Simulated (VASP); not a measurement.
Input:

```yaml
crystal:
  lattice:
    - [0.00000, 2.23378, 2.23378]
    - [2.23378, 0.00000, 2.23378]
    - [2.23378, 2.23378, 0.00000]
  atoms:
    - { symbol: Ta, position: [0.00000, 0.00000, 0.00000] }
    - { symbol: C, position: [0.50000, 0.50000, 0.50000] }
```

Calculation: r2SCAN meta-GGA, VASP's PBE PAW potentials (set 64) (plane waves; VASP). Settings: 520 eV cut-off, 16×16×16 Γ-centred mesh, tetrahedra with Blöchl corrections, potentials Ta_pv C.

Task: Give the energies of bands 5 to 10 at the high-symmetry points, in eV from the Fermi level.

Result: 
```json
[
 {"band": "5", "Γ": "-1.38", "X": "-5.02", "U": "-6.21", "L": "-9.12", "W": "-5.64"},
 {"band": "6", "Γ": "-1.38", "X": "-4.63", "U": "-5.26", "L": "-5.84", "W": "-5.31"},
 {"band": "7", "Γ": "-1.38", "X": "-2.04", "U": "-4.17", "L": "-5.84", "W": "-5.31"},
 {"band": "8", "Γ": "-0.65", "X": "-2.04", "U": "-0.65", "L": "2.76", "W": "1.64"},
 {"band": "9", "Γ": "-0.65", "X": "2.53", "U": "3.20", "L": "2.76", "W": "1.64"},
 {"band": "10", "Γ": "-0.65", "X": "4.13", "U": "4.07", "L": "3.83", "W": "4.15"}
]
```

It has no gap at this level: it comes out as a metal or semimetal.

The compound is TaC in the rock salt structure. It was relaxed first. The electron count is odd and the run is not spin-polarised, which forces a metal.
